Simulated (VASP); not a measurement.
# LaVZn3Cd (an interface model) in VASP: single point with r2SCAN

Aim: the single point of LaVZn3Cd (an interface model) with r2SCAN.

Everything below comes from runs of VASP 6.6.1. Logs are shortened: lines on timing, memory, paths and dates and some standing lists are left out, and cuts for length are marked.

## (1) Starting point

The cell holds a interface, 6 atoms: a = 3.802 Å, b = 3.733 Å, c = 8.407 Å, α = 88.06°, β = 90.19°, γ = 91.03°.

The cell was built by a generator and needn't be a form met in nature.

## (2) Single point, r2SCAN

The input, POSCAR:

```
LaVZn3Cd
1.0
   -3.8019900000     -0.0337330000      0.0061640000
    0.0337330000      3.7322680000     -0.0639900000
    0.0134580000      0.1397110000     -8.4058170000
La Cd V Zn
1 1 1 3
Direct
    0.0481380000      0.0595720000      0.8843070000
    0.5484710000      0.5753430000      0.6499710000
    0.9974510000      0.1226810000      0.3977630000
    0.4877060000      0.1168070000      0.1671700000
    0.9939970000      0.6263870000      0.1774710000
    0.4897780000      0.6109170000      0.3900810000
```

The input, INCAR.step1:

```
SYSTEM = LaVZn3Cd
PREC = Accurate ; ENCUT = 520
ISMEAR = 1 ; SIGMA = 0.0208
LREAL = .False. ; LASPH = .True.
NELM = 100 ; NBANDS = 45
GGA = PE ; ALGO = Normal
EDIFF = 1E-4 ; LWAVE = .True.
LCHARG = .False.
```

The input, INCAR.step2:

```
SYSTEM = LaVZn3Cd
PREC = Accurate ; ENCUT = 520
EDIFF = 1E-7 ; ISMEAR = 1
SIGMA = 0.0208 ; LREAL = .False.
LASPH = .True. ; NELM = 100
ALGO = Normal ; ISIF = 2
LWAVE = .False. ; LCHARG = .False.
METAGGA = R2SCAN ; LMIXTAU = .True.
NBANDS = 45 ; ISTART = 1
```

The input, KPOINTS:

```
Automatic mesh
0
Gamma
  5 5 2
  0 0 0
```

Potentials or basis: VASP PAW PBE potentials, release 64 (La, Cd, V_sv, Zn).

Run with:

```console
cat potpaw_PBE.64/La/POTCAR potpaw_PBE.64/Cd/POTCAR potpaw_PBE.64/V_sv/POTCAR potpaw_PBE.64/Zn/POTCAR > POTCAR
cp INCAR.step1 INCAR
mpirun -np 1 vasp_std > vasp.out
cp INCAR.step2 INCAR
mpirun -np 1 vasp_std > vasp.out
```

OUTCAR:

```text
SYSTEM = LaVZn3Cd
   PREC = Accurate
   ENCUT = 520
   EDIFF = 1E-7
   ISMEAR = 1
   LREAL = .False.
   LASPH = .True.
   NELM = 100
   ISIF = 2
   METAGGA = R2SCAN
   ISTART = 1

 ion  position               nearest neighbor table
   1  0.048  0.060  0.884-   5 2.91   4 2.91   4 3.21   2 3.29   2 3.29   5 3.31   2 3.32   2 3.34

   2  0.548  0.575  0.650-   6 2.20   3 3.26   1 3.29   1 3.29   1 3.32   1 3.34   3 3.35
   3  0.997  0.123  0.398-   6 2.59   5 2.59   5 2.66   6 2.68   6 2.69   4 2.69   6 2.70   4 2.74
                             2 3.26   2 3.35
   4  0.488  0.117  0.167-   5 2.60   6 2.62   6 2.67   5 2.68   5 2.69   3 2.69   5 2.70   3 2.74
                             1 2.91   1 3.21
   5  0.994  0.626  0.177-   6 2.59   3 2.59   4 2.60   6 2.62   3 2.66   4 2.68   4 2.69   4 2.70
                             1 2.91   1 3.31
   6  0.490  0.611  0.390-   2 2.20   3 2.59   5 2.59   4 2.62   5 2.62   4 2.67   3 2.68   3 2.69
                             3 2.70

  LATTYP: Found a triclinic cell.
 ALAT       =     3.7329689336
 B/A-ratio  =     2.2520918047
 C/A-ratio  =     1.0185310161
 COS(alpha) =     0.0033691506
 COS(beta)  =     0.0179343618
 COS(gamma) =     0.0337692434

  Lattice vectors:

 A1 = (  -0.0337330000,  -3.7322680000,   0.0639900000)
 A2 = (  -0.0134580000,  -0.1397110000,   8.4058170000)
 A3 = (  -3.8019900000,  -0.0337330000,   0.0061640000)

Analysis of symmetry for initial positions (statically):
=====================================================================
 Subroutine PRICEL returns:
 Original cell was already a primitive cell.

 Routine SETGRP: Setting up the symmetry group for a
 triclinic supercell.

 Subroutine GETGRP returns: Found  1 space group operations
 (whereof  1 operations were pure point group operations)
 out of a pool of  2 trial point group operations.

The static configuration has the point symmetry C_1 .

Analysis of symmetry for dynamics (positions and initial velocities):
=====================================================================
 Subroutine PRICEL returns:
 Original cell was already a primitive cell.

 Routine SETGRP: Setting up the symmetry group for a
 triclinic supercell.

 Subroutine GETGRP returns: Found  1 space group operations
 (whereof  1 operations were pure point group operations)
 out of a pool of  2 trial point group operations.

The dynamic configuration has the point symmetry C_1 .

 Subroutine INISYM returns: Found  1 space group operations
 (whereof  1 operations are pure point group operations),
 and found     1 'primitive' translations

----------------------------------------------------------------------------------------

                                     Primitive cell

  volume of cell :     119.2351

  direct lattice vectors                    reciprocal lattice vectors
    -3.801990000 -0.033733000  0.006164000    -0.263041810  0.002370881 -0.000381733
     0.033733000  3.732268000 -0.063990000    -0.002370881  0.268031342  0.004451087
     0.013458000  0.139711000 -8.405817000    -0.000174840 -0.002038673 -0.118999400

  length of vectors
     3.802144641  3.732968934  8.406988743     0.263052771  0.268078783  0.119016990

  position of ions in fractional coordinates (direct lattice)
     0.048138000  0.059572000  0.884307000
     0.548471000  0.575343000  0.649971000
     0.997451000  0.122681000  0.397763000
     0.487706000  0.116807000  0.167170000
     0.993997000  0.626387000  0.177471000
     0.489778000  0.610917000  0.390081000

  ion indices of the primitive-cell ions
   primitive index   ion index
                 1           1
                 2           2
                 3           3
                 4           4
                 5           5
                 6           6

----------------------------------------------------------------------------------------

 KPOINTS: Automatic mesh

Automatic generation of k-mesh.
 Grid dimensions read from file:
 generate k-points for:    5    5    2

 Generating k-lattice:

  Cartesian coordinates                     Fractional coordinates (reciprocal lattice)
    -0.052608362  0.000474176 -0.000076347     0.200000000 -0.000000000  0.000000000
    -0.000474176  0.053606268  0.000890217    -0.000000000  0.200000000 -0.000000000
    -0.000087420 -0.001019336 -0.059499700     0.000000000 -0.000000000  0.500000000

  Length of vectors
     0.052610554  0.053615757  0.059508495

  Shift w.r.t. Gamma in fractional coordinates (k-lattice)
     0.000000000  0.000000000  0.000000000

 Subroutine IBZKPT returns following result:
 ===========================================

 Found     26 irreducible k-points:

 Following reciprocal coordinates:
            Coordinates               Weight
  0.000000  0.000000  0.000000      1.000000
  0.200000 -0.000000 -0.000000      2.000000
  0.400000  0.000000 -0.000000      2.000000
 -0.000000  0.200000  0.000000      2.000000
  0.200000  0.200000  0.000000      2.000000
  0.400000  0.200000  0.000000      2.000000
[... 16 lines left out ...]
  0.200000  0.400000  0.500000      2.000000
  0.400000  0.400000  0.500000      2.000000
 [... further k-points ...]
   k-points           NKPTS =     26   k-points in BZ     NKDIM =     26   number of bands    NBANDS=     45
   number of dos      NEDOS =    301   number of ions     NIONS =      6
   total plane-waves  NPLWV =  50176
   dimension x,y,z NGX =    28 NGY =   28 NGZ =   64
   dimension x,y,z NGXF=    56 NGYF=   56 NGZF=  128
   ions per type =               1   1   1   3
   NGX,Y,Z   is equivalent  to a cutoff of  12.24, 12.47, 12.66 a.u.
   NGXF,Y,Z  is equivalent  to a cutoff of  24.49, 24.94, 25.31 a.u.
 SYSTEM =  LaVZn3Cd
   PREC   = accura    normal or accurate (medium, high low for compatibility)
   ISTART =      1    job   : 0-new  1-cont  2-samecut
   ICHARG =      0    charge: 1-file 2-atom 10-const
   ISPIN  =      1    spin polarized calculation?
   LNONCOLLINEAR =      F non collinear calculations
   LSORBIT =      F    spin-orbit coupling
   LASPH  =      T    aspherical Exc in radial PAW
   ENCUT  =  520.0 eV  38.22 Ry    6.18 a.u.   7.07  6.94 15.63*2*pi/ulx,y,z
   NELM   =    100;   NELMIN=  2; NELMDL=  0     # of ELM steps
   EDIFF  = 0.1E-06   stopping-criterion for ELM
   LREAL  =      F    real-space projection
   EDIFFG = 0.1E-05   stopping-criterion for IOM
   NSW    =      0    number of steps for IOM
   IBRION =     -1    ionic relax: 0-MD 1-quasi-New 2-CG
   NFREE  =      0    steps in history (QN), initial steepest desc. (CG)
   ISIF   =      2    stress and relaxation
   ISYM   =      2    0-nonsym 1-usesym 2-fastsym
   POTIM  = 0.5000    time-step for ionic-motion
   TEBEG  =    0.0;   TEEND  =   0.0 temperature during run
   PSTRESS=    0.0 pullay stress
   NELECT =      72.0000    total number of electrons
   NUPDOWN=      -1.0000    fix difference up-down
   EMIN   =  10.00;   EMAX   =-10.00  energy-range for DOS
   EFERMI =   0.00;   METHOD = LEGACY
   ISMEAR =     1;   SIGMA  =   0.02  broadening in eV -4-tet -1-fermi 0-gaus
   EFERMI_NEDOS =   21; number of points for ismear=-14 and -15
   IALGO  =     38    algorithm
   IMIX   =      4    mixing-type and parameters
     AMIX     =   0.40;   BMIX     =  1.00
     AMIX_MAG =   1.60;   BMIX_MAG =  1.00
  volume/ion in A,a.u.               =      19.87       134.11
  Fermi-wavevector in a.u.,A,eV,Ry     =   1.383729  2.614868 26.051143  1.914705
  Thomas-Fermi vector in A             =   2.508299
   LORBIT       =      0    0 simple, 1 ext, 2 COOP (PROOUT), +10 PAW based schemes
   METAGGA = R2SCAN    functional components
   LHFCALC =     F    Hartree Fock is set to
   AEXX    =    0.0000 exact exchange contribution
   IVDW    =     0    specifies the selected vdW correction
   LEPSILON=     F    determine dielectric tensor
   LRPA    =     F    only Hartree local field effects (RPA)
 non-spin polarized calculation
 Methfessel and Paxton  Order N= 1 SIGMA  =   0.02
  energy-cutoff  :      520.00
  volume of cell :      119.24
 maximum number of plane-waves:      3226
   NGX = 15   NGY = 13   NGZ = 31

 number of electron      72.0000000 magnetization

 Free energy of the ion-electron system (eV)
  ---------------------------------------------------
  ext. energy  EPLUGINS =         0.00000000
  ---------------------------------------------------
  free energy    TOTEN  =       -88.96009203 eV

  energy without entropy =      -88.96009569  energy(sigma->0) =      -88.96009325

 E-fermi :   5.0110     XC(G=0): -11.7468

 val. band max:        5.0086953663   @ k =  -0.0000   0.2000   0.5000
 cond. band min:       5.0172296750   @ k =   0.2000   0.2000   0.0000
 fundamental gap:      0.0085343087
 Fermi energy:         5.0109652767

 k-point     1 :       0.0000    0.0000    0.0000
  band No.  band energies     occupation
      1     -61.9466      2.00000
      2     -34.8089      2.00000
      3     -34.6200      2.00000
      4     -34.5875      2.00000
      5     -29.0507      2.00000
      6     -12.5160      2.00000
[... 37 lines left out ...]
     44       7.2601      0.00000
     45       7.4502      0.00000

 k-point     2 :       0.2000   -0.0000   -0.0000
  band No.  band energies     occupation
      1     -61.9464      2.00000
      2     -34.8085      2.00000
      3     -34.6227      2.00000
      4     -34.5895      2.00000
      5     -29.0303      2.00000
      6     -12.4775      2.00000
[... 37 lines left out ...]
     44       7.2700      0.00000
     45       7.3774      0.00000

 k-point     3 :       0.4000    0.0000   -0.0000
  band No.  band energies     occupation
      1     -61.9460      2.00000
      2     -34.8079      2.00000
      3     -34.6279      2.00000
      4     -34.5920      2.00000
      5     -28.9970      2.00000
      6     -12.6935      2.00000
[... 37 lines left out ...]
     44       7.2543      0.00000
     45       7.3872      0.00000

 k-point     4 :      -0.0000    0.2000    0.0000
  band No.  band energies     occupation
      1     -61.9463      2.00000
      2     -34.8084      2.00000
      3     -34.6229      2.00000
      4     -34.5904      2.00000
      5     -29.0257      2.00000
      6     -12.4728      2.00000
[... 901 lines left out ...]
     44       7.2935      0.00000
     45       7.3538      0.00000

 k-point    23 :       0.2000    0.4000    0.5000
  band No.  band energies     occupation
      1     -61.9457      2.00000
      2     -34.8073      2.00000
      3     -34.6298      2.00000
      4     -34.5966      2.00000
      5     -28.9652      2.00000
      6     -12.7218      2.00000
[... 37 lines left out ...]
     44       7.2663      0.00000
     45       7.4102      0.00000

 k-point    24 :       0.4000    0.4000    0.5000
  band No.  band energies     occupation
      1     -61.9454      2.00000
      2     -34.8066      2.00000
      3     -34.6323      2.00000
      4     -34.5999      2.00000
      5     -28.9330      2.00000
      6     -12.6632      2.00000
[... 37 lines left out ...]
     44       7.1573      0.00000
     45       7.1785      0.00000

 [... further k-points ...]

------------------------ aborting loop because EDIFF is reached ----------------------------------------

  FORCE on cell =-STRESS in cart. coord.  units (eV):
  Direction    XX          YY          ZZ          XY          YZ          ZX
  --------------------------------------------------------------------------------------
  -------------------------------------------------------------------------------------
  Total       -0.7499017     -0.6630743     11.5924143     -1.0248964      1.7279099      1.7680562
  in kB      -10.0765233     -8.9098126    155.7687324    -13.7716618     23.2181430     23.7575934
  external PRESSURE =      45.5941322 kB  Pullay stress =       0.0000000 kB

 VOLUME and BASIS-vectors are now :
 -----------------------------------------------------------------------------
  energy-cutoff  :      520.00
  volume of cell :      119.24
      direct lattice vectors                 reciprocal lattice vectors
    -3.801990000 -0.033733000  0.006164000    -0.263041810  0.002370881 -0.000381733
     0.033733000  3.732268000 -0.063990000    -0.002370881  0.268031342  0.004451087
     0.013458000  0.139711000 -8.405817000    -0.000174840 -0.002038673 -0.118999400

 POSITION                                       TOTAL-FORCE (eV/Angst)
 -----------------------------------------------------------------------------------
     -0.16911      0.34426     -7.43684         0.231317      0.245024      0.873372
     -2.05713      2.21964     -5.49697        -0.411667     -0.158030     -3.212108
     -3.78281      0.47980     -3.34523         0.260957     -0.347013     -0.513032
     -1.84806      0.44286     -1.40967        -0.477530      0.333307     -0.649833
     -3.75565      2.32911     -1.52574         0.190345     -0.365946     -0.341118
     -1.83627      2.31808     -3.31502         0.206578      0.292658      3.842719
 -----------------------------------------------------------------------------------
    total drift:                                0.023214      0.004847      0.032302

  FREE ENERGIE OF THE ION-ELECTRON SYSTEM (eV)
  ---------------------------------------------------
  free  energy   TOTEN  =       -88.9600920329 eV

  energy  without entropy=      -88.9600956930  energy(sigma->0) =      -88.96009325
```

It took 10 min on 1 thread of Intel Xeon Platinum 8488C (Sapphire Rapids), shared host; peak memory 0.34 GiB.

What came out:

```
Free energy            : -88.9601 eV
Pressure               : 4.6 GPa
Largest force          : 3.859 eV/Å
Band gap on the k mesh : none (metal or under the smearing width)
```

Forces on the atoms (eV/Å):
```
La   0.231  0.245  0.873
Cd  -0.412 -0.158 -3.212
V    0.261 -0.347 -0.513
Zn  -0.478  0.333 -0.650
Zn   0.190 -0.366 -0.341
Zn   0.207  0.293  3.843
```

Levels at points of the mesh, in eV from the Fermi level:
```tsv
k point	band 32	band 33	band 34	band 35	band 36	band 37	band 38	band 39	band 40	band 41
(0.00, 0.00, 0.00)	-0.73	-0.59	-0.49	-0.32	-0.16	0.57	0.70	1.46	1.67	1.85
(0.00, 0.00, 0.50)	-1.83	-0.58	-0.51	-0.34	-0.12	0.41	0.69	1.18	1.43	1.87
```

Caveat: the k mesh is coarse (spacing up to 0.37 Å⁻¹), so the values aren't converged; the PAW data sets were made with another functional, which shifts forces and pressure a little. Spin-orbit coupling is left out, which matters for the levels of La.
